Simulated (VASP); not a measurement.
# TlSbS2 (P1) in VASP: single point with r2SCAN

Aim: the single point of TlSbS2 with r2SCAN.

Everything below comes from runs of VASP 6.6.1. Logs are shortened: lines on timing, memory, paths and dates and some standing lists are left out, and cuts for length are marked.

### Step 1. The cell of the first run

The typed cell holds 16 atoms: a = 8.176 Å, b = 8.176 Å, c = 5.791 Å, α = 90.00°, β = 90.00°, γ = 90.00°.

### Step 2. Single point, r2SCAN

POSCAR

```
TlSbS2
1.0
    8.1755170000      0.0000000000      0.0000000000
    0.0000000000      8.1755170000      0.0000000000
    0.0000000000      0.0000000000      5.7907980000
Tl S Sb
4 8 4
Direct
   -0.0041572906      0.0000683749     -0.0005227259
    0.0032179005      0.4998240478      0.0030855851
    0.4987072989      0.0013727572     -0.0006142504
    0.4997650913      0.5010516155     -0.0023312849
    0.0013125775     -0.0016949387      0.5037835891
    0.2536224926      0.2469513549     -0.0155726378
    0.0024718926      0.4955495781      0.5113091494
    0.2481058996      0.7510475484     -0.0072986486
    0.5046742610      0.0088675738      0.4992546796
    0.7494646516      0.2512090673     -0.0049222922
    0.5031708698      0.4963540532      0.4951894368
    0.7478388217      0.7501860739     -0.0032529195
    0.2480786230      0.2464831276      0.5052405558
    0.2496001170      0.7513412302      0.5011521728
    0.7468863437      0.2520824065      0.5013633700
    0.7543887439      0.7497661616      0.4934231862
```

INCAR.step1

```
PREC     = Accurate       # precision mode
ENCUT    = 520            # plane-wave cutoff, eV
ISMEAR   = -1             # smearing method
SIGMA    = 0.052          # smearing width, eV
LREAL    = Auto         
LASPH    = T              # aspherical terms in the spheres
NELM     = 100            # most SCF steps
NBANDS   = 74             # bands
GGA      = PE             # functional
ALGO     = Normal         # electronic algorithm
EDIFF    = 1E-4           # SCF threshold, eV
LWAVE    = T              # write WAVECAR
LCHARG   = F              # write CHGCAR
```

INCAR.step2

```
PREC     = Accurate       # precision mode
ENCUT    = 520            # plane-wave cutoff, eV
EDIFF    = 1E-6           # SCF threshold, eV
ISMEAR   = -1             # smearing method
SIGMA    = 0.052          # smearing width, eV
LREAL    = Auto         
LASPH    = T              # aspherical terms in the spheres
NELM     = 100            # most SCF steps
ALGO     = Normal         # electronic algorithm
ISIF     = 2              # what is computed and relaxed
LWAVE    = F              # write WAVECAR
LCHARG   = T              # write CHGCAR
METAGGA  = R2SCAN         # meta-GGA
LMIXTAU  = T            
LELF     = T              # ELF
LVHAR    = T            
NBANDS   = 74             # bands
ISTART   = 1
```

KPOINTS

```
Automatic mesh
0
Gamma
  2 2 2
```

Potentials or basis: VASP PAW PBE potentials, release 64 (Tl_d, S, Sb).

Run with:

```console
> cat potpaw_PBE.64/Tl_d/POTCAR potpaw_PBE.64/S/POTCAR potpaw_PBE.64/Sb/POTCAR > POTCAR
> cp INCAR.step1 INCAR
> mpirun -np 1 vasp_std > vasp.out
> cp INCAR.step2 INCAR
> mpirun -np 1 vasp_std > vasp.out
```

OUTCAR:

```text
PREC = Accurate
   ENCUT = 520
   EDIFF = 1E-6
   ISMEAR = -1
   LREAL = Auto
   LASPH = T
   NELM = 100
   ISIF = 2
   METAGGA = R2SCAN
   ISTART = 1

 ion  position               nearest neighbor table
   1  0.996  0.000  0.999-   5 2.87  10 2.88  12 2.88   8 2.90   6 2.92   5 2.92   3 4.06   2 4.09
                             2 4.09   3 4.11
   2  0.003  0.500  0.003-   7 2.85   8 2.87  10 2.90   6 2.91  12 2.92   7 2.94   4 4.06   1 4.09
                             1 4.09   4 4.12
   3  0.499  0.001  0.999-   6 2.84  12 2.89  10 2.89   9 2.90   8 2.90   9 2.90   1 4.06   4 4.09
                             4 4.09   1 4.11
   4  0.500  0.501  0.998-  12 2.87  11 2.88  10 2.89   6 2.89   8 2.90  11 2.91   2 4.06   3 4.09
                             3 4.09   2 4.12
   5  0.001  0.998  0.504-  13 2.86  14 2.86  16 2.86   1 2.87   1 2.92  15 2.94
   6  0.254  0.247  0.984-  13 2.78   3 2.84   4 2.89   2 2.91   1 2.92  13 3.02
   7  0.002  0.496  0.511-   2 2.85  13 2.86  15 2.89  16 2.91  14 2.91   2 2.94
   8  0.248  0.751  0.993-  14 2.85   2 2.87   3 2.90   1 2.90   4 2.90  14 2.94
   9  0.505  0.009  0.499-  15 2.81  13 2.86   3 2.90   3 2.90  16 2.94  14 2.96
  10  0.749  0.251  0.995-  15 2.86   1 2.88   4 2.89   3 2.89   2 2.90  15 2.93
  11  0.503  0.496  0.495-  15 2.82   4 2.88   4 2.91  16 2.92  13 2.92  14 2.94
  12  0.748  0.750  0.997-   4 2.87  16 2.88   1 2.88   3 2.89  16 2.92   2 2.92
  13  0.248  0.246  0.505-   6 2.78   9 2.86   7 2.86   5 2.86  11 2.92   6 3.02
  14  0.250  0.751  0.501-   8 2.85   5 2.86   7 2.91  11 2.94   8 2.94   9 2.96
  15  0.747  0.252  0.501-   9 2.81  11 2.82  10 2.86   7 2.89  10 2.93   5 2.94
  16  0.754  0.750  0.493-   5 2.86  12 2.88   7 2.91  12 2.92  11 2.92   9 2.94

  LATTYP: Found a simple tetragonal cell.
 ALAT       =     8.1755170000
 C/A-ratio  =     0.7083097008

  Lattice vectors:

 A1 = (   8.1755170000,   0.0000000000,   0.0000000000)
 A2 = (   0.0000000000,   8.1755170000,   0.0000000000)
 A3 = (   0.0000000000,   0.0000000000,   5.7907980000)

Analysis of symmetry for initial positions (statically):
=====================================================================
 Subroutine PRICEL returns:
 Original cell was already a primitive cell.

 Routine SETGRP: Setting up the symmetry group for a
 simple tetragonal supercell.

 Subroutine GETGRP returns: Found  1 space group operations
 (whereof  1 operations were pure point group operations)
 out of a pool of 16 trial point group operations.

The static configuration has the point symmetry C_1 .

Analysis of symmetry for dynamics (positions and initial velocities):
=====================================================================
 Subroutine PRICEL returns:
 Original cell was already a primitive cell.

 Routine SETGRP: Setting up the symmetry group for a
[... 127 lines left out ...]
   PSTRESS=    0.0 pullay stress
   NELECT =     120.0000    total number of electrons
   NUPDOWN=      -1.0000    fix difference up-down
   EMIN   =  10.00;   EMAX   =-10.00  energy-range for DOS
   EFERMI =   0.00;   METHOD = LEGACY
   ISMEAR =    -1;   SIGMA  =   0.05  broadening in eV -4-tet -1-fermi 0-gaus
   EFERMI_NEDOS =   21; number of points for ismear=-14 and -15
   IALGO  =     38    algorithm
   IMIX   =      4    mixing-type and parameters
     AMIX     =   0.40;   BMIX     =  1.00
     AMIX_MAG =   1.60;   BMIX_MAG =  1.00
  volume/ion in A,a.u.               =      24.19       163.25
  Fermi-wavevector in a.u.,A,eV,Ry     =   1.108015  2.093845 16.703834  1.227697
  Thomas-Fermi vector in A             =   2.244537
   LORBIT       =      0    0 simple, 1 ext, 2 COOP (PROOUT), +10 PAW based schemes
   METAGGA = R2SCAN    functional components
   LHFCALC =     F    Hartree Fock is set to
   AEXX    =    0.0000 exact exchange contribution
   IVDW    =     0    specifies the selected vdW correction
   LEPSILON=     F    determine dielectric tensor
   LRPA    =     F    only Hartree local field effects (RPA)
 non-spin polarized calculation
  energy-cutoff  :      520.00
  volume of cell :      387.05
 maximum number of plane-waves:     10496
 NGX is ok and might be reduce to    64
   NGX = 31   NGY = 31   NGZ = 21

 number of electron     120.0000003 magnetization

 Free energy of the ion-electron system (eV)
  ---------------------------------------------------
  ext. energy  EPLUGINS =         0.00000000
  ---------------------------------------------------
  free energy    TOTEN  =      -381.04775609 eV

  energy without entropy =     -380.94210286  energy(sigma->0) =     -380.99492948

 E-fermi :   6.0469     XC(G=0): -10.4091

 val. band max:        6.0307546462   @ k =   0.5000   0.5000   0.5000
 cond. band min:       6.0485478081   @ k =   0.5000   0.0000   0.5000
 fundamental gap:      0.0177931619
 Fermi energy:         6.0469166928

 k-point     1 :       0.0000    0.0000    0.0000
  band No.  band energies     occupation
      1      -8.8474      2.00000
      2      -7.9951      2.00000
      3      -7.9855      2.00000
      4      -7.6524      2.00000
      5      -7.4467      2.00000
      6      -7.3610      2.00000
[... 589 lines left out ...]
     71       9.5583      0.00000
     72       9.6556      0.00000
 [bands above 72 left out]

------------------------ aborting loop because EDIFF is reached ----------------------------------------

  FORCE on cell =-STRESS in cart. coord.  units (eV):
  Direction    XX          YY          ZZ          XY          YZ          ZX
  --------------------------------------------------------------------------------------
  -------------------------------------------------------------------------------------
  Total       -1.9947804     -1.8751700      5.3499731     -0.0033349      0.0083724      0.0148300
  in kB       -8.2572762     -7.7621559     22.1458990     -0.0138047      0.0346572      0.0613881
  external PRESSURE =       2.0421556 kB  Pullay stress =       0.0000000 kB

 VOLUME and BASIS-vectors are now :
 -----------------------------------------------------------------------------
  energy-cutoff  :      520.00
  volume of cell :      387.05
      direct lattice vectors                 reciprocal lattice vectors
     8.175517000  0.000000000  0.000000000     0.122316424  0.000000000  0.000000000
     0.000000000  8.175517000  0.000000000     0.000000000  0.122316424  0.000000000
     0.000000000  0.000000000  5.790798000     0.000000000  0.000000000  0.172687771

 POSITION                                       TOTAL-FORCE (eV/Angst)
 -----------------------------------------------------------------------------------
      8.14153      0.00056      5.78777        -0.001464     -0.020274      0.058697
      0.02631      4.08632      0.01787        -0.074728      0.029258      0.105608
      4.07719      0.01122      5.78724         0.045687     -0.123619     -0.012603
      4.08584      4.09636      5.77730         0.006726      0.063664     -0.044702
      0.01073      8.16166      2.91731         0.123387     -0.097670     -0.147617
      2.07349      2.01896      5.70062        -0.067012      0.059957     -0.452343
[... 8 lines left out ...]
      6.10618      2.06090      2.90329        -0.113645      0.044078      0.142105
      6.16752      6.12973      2.85731        -0.044858     -0.043676      0.030016
 -----------------------------------------------------------------------------------
    total drift:                                0.002179     -0.010826     -0.000701

  FREE ENERGIE OF THE ION-ELECTRON SYSTEM (eV)
  ---------------------------------------------------
  free  energy   TOTEN  =      -381.0477560888 eV

  energy  without entropy=     -380.9421028639  energy(sigma->0) =     -380.99492948
```

OSZICAR.step1:

```text
N       E                     dE             d eps       ncg     rms          rms(c)
DAV:   1     0.745420212082E+03    0.74542E+03   -0.53620E+04  1184   0.143E+03
DAV:   2     0.853117104994E+00   -0.74457E+03   -0.72079E+03  1362   0.285E+02
DAV:   3    -0.608603943277E+02   -0.61714E+02   -0.60141E+02  1420   0.736E+01
DAV:   4    -0.626746807448E+02   -0.18143E+01   -0.17887E+01  1336   0.127E+01
DAV:   5    -0.627428049171E+02   -0.68124E-01   -0.67990E-01  1484   0.227E+00    0.198E+01
DAV:   6    -0.593079629516E+02    0.34348E+01   -0.12585E+01  1416   0.777E+00    0.145E+01
DAV:   7    -0.594106256986E+02   -0.10266E+00   -0.28735E+00  1332   0.421E+00    0.701E+00
DAV:   8    -0.593939673408E+02    0.16658E-01   -0.64058E-01  1430   0.183E+00    0.223E+00
DAV:   9    -0.593752524855E+02    0.18715E-01   -0.31786E-01  1374   0.108E+00    0.683E-01
DAV:  10    -0.593698390875E+02    0.54134E-02   -0.46208E-02  1388   0.472E-01    0.358E-01
DAV:  11    -0.593701513928E+02   -0.31231E-03   -0.37117E-03  1262   0.173E-01    0.206E-01
DAV:  12    -0.593703652408E+02   -0.21385E-03   -0.56197E-04  1200   0.726E-02    0.949E-02
DAV:  13    -0.593704989637E+02   -0.13372E-03   -0.27290E-04  1038   0.569E-02    0.230E-02
DAV:  14    -0.593705041014E+02   -0.51377E-05   -0.29311E-05   744   0.160E-02
   1 F= -.59370504E+02 E0= -.59313904E+02  d E =-.113199E+00
```

Wall time 16 min (1 thread of Intel Xeon Platinum 8259CL at 2.50GHz (Skylake/Cascade Lake), shared host); peak memory 0.58 GiB.

What came out:

* Free energy: -381.0478 eV
* Pressure: 0.2 GPa
* Largest force: 0.510 eV/Å
* Band gap on the k mesh: zero (bands 60 and 61 overlap by 0.22 eV)

Forces on the atoms (eV/Å):
```
Tl  -0.001 -0.020  0.059
Tl  -0.075  0.029  0.106
Tl   0.046 -0.124 -0.013
Tl   0.007  0.064 -0.045
S    0.123 -0.098 -0.148
S   -0.067  0.060 -0.452
S    0.048  0.114 -0.312
S    0.050  0.024 -0.160
S    0.060 -0.059 -0.035
S   -0.072  0.013 -0.099
S    0.109 -0.011  0.073
S    0.049 -0.028  0.113
Sb   0.000  0.037  0.508
Sb  -0.118 -0.002  0.232
Sb  -0.114  0.044  0.142
Sb  -0.045 -0.044  0.030
```

Stress tensor (GPa, compression positive):
```
-0.83  0.00  0.01
 0.00 -0.78  0.00
 0.01  0.00  2.21
```

Levels at points of the mesh, in eV from the Fermi level:
```tsv
k point	band 58	band 59	band 60	band 61	band 62	band 63
(0.00, 0.00, 0.00)	-1.42	-0.64	-0.63	0.52	0.53	1.48
(0.50, 0.00, 0.00)	-1.18	-0.42	-0.40	1.68	1.70	1.83
(0.00, 0.50, 0.00)	-1.19	-0.42	-0.40	1.67	1.75	1.79
(0.50, 0.50, 0.00)	-0.44	-0.39	-0.37	0.90	0.95	0.98
(0.00, 0.00, 0.50)	-0.42	-0.40	-0.34	-0.15	-0.10	-0.08
(0.50, 0.00, 0.50)	-0.15	0.00	0.03	0.13	0.16	0.85
(0.00, 0.50, 0.50)	-0.16	-0.04	0.07	0.13	0.17	0.80
(0.50, 0.50, 0.50)	-0.06	-0.03	-0.02	0.22	0.26	0.38
```

Caveat: the k points lie up to 0.54 Å⁻¹ apart; the atoms stand as in a frame of molecular dynamics; the PAW data sets were made with another functional, which shifts forces and pressure a little; spin-orbit coupling is left out, which moves the levels of the heavy elements.
